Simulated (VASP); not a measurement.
OSZICAR of a VASP run on Ge₂Pt (space group Pnnm):

### OSZICAR
```
       N       E                     dE             d eps       ncg     rms          rms(c)
DAV:   1     0.782748742821E+03    0.78275E+03   -0.30085E+04 12823   0.396E+03
DAV:   2     0.103750452781E+03   -0.67900E+03   -0.65976E+03 10112   0.930E+02
DAV:   3    -0.286522520837E+02   -0.13240E+03   -0.12775E+03 10815   0.220E+02
DAV:   4    -0.375567862753E+02   -0.89045E+01   -0.87761E+01 12181   0.650E+01
DAV:   5    -0.377694595750E+02   -0.21267E+00   -0.21206E+00 11501   0.109E+01    0.160E+01
DAV:   6    -0.366538766329E+02    0.11156E+01   -0.15323E+01 12486   0.160E+01    0.905E+00
DAV:   7    -0.360257533644E+02    0.62812E+00   -0.25027E+00 11117   0.100E+01    0.391E+00
DAV:   8    -0.359689296159E+02    0.56824E-01   -0.29466E-01 11939   0.329E+00    0.128E+00
DAV:   9    -0.359533450213E+02    0.15585E-01   -0.80335E-02 12010   0.197E+00    0.332E-01
DAV:  10    -0.359529512840E+02    0.39374E-03   -0.55390E-03 11631   0.616E-01    0.988E-02
DAV:  11    -0.359533174021E+02   -0.36612E-03   -0.80070E-04 12320   0.167E-01    0.309E-02
DAV:  12    -0.359532225815E+02    0.94821E-04   -0.87524E-05 12822   0.886E-02    0.104E-02
DAV:  13    -0.359531844630E+02    0.38119E-04   -0.10150E-05 13976   0.220E-02    0.414E-03
DAV:  14    -0.359531886449E+02   -0.41819E-05   -0.99893E-07 12107   0.116E-02    0.766E-04
DAV:  15    -0.359531850669E+02    0.35780E-05   -0.85774E-08  6370   0.363E-03    0.248E-04
DAV:  16    -0.359531846344E+02    0.43248E-06   -0.23535E-08  6175   0.104E-03    0.105E-04
DAV:  17    -0.359531848492E+02   -0.21478E-06   -0.56636E-09  5995   0.742E-04    0.599E-05
DAV:  18    -0.359531850435E+02   -0.19432E-06   -0.18316E-09  5955   0.522E-04    0.292E-05
DAV:  19    -0.359531849751E+02    0.68343E-07   -0.78731E-10  5890   0.275E-04
   1 F= -.35953185E+02 E0= -.35953185E+02  d E =0.000000E+00
```

### Question
Which electronic solver shows in the log?

### Answer
It is blocked Davidson (ALGO = Normal, or the opening steps of other solvers). The INCAR had ALGO = Normal.

### Question
Can the final energy be trusted as converged?

### Answer
The run converged. It stopped with EDIFF = 1E-7, NELM = 100 (PBEsol GGA, plane waves, VASP's PBE PAW potentials (set 64)).

The structure comes from a measured Ge2Pt entry (Pnnm) of the Crystallography Open Database, whose conditions weren't checked. It was relaxed first.
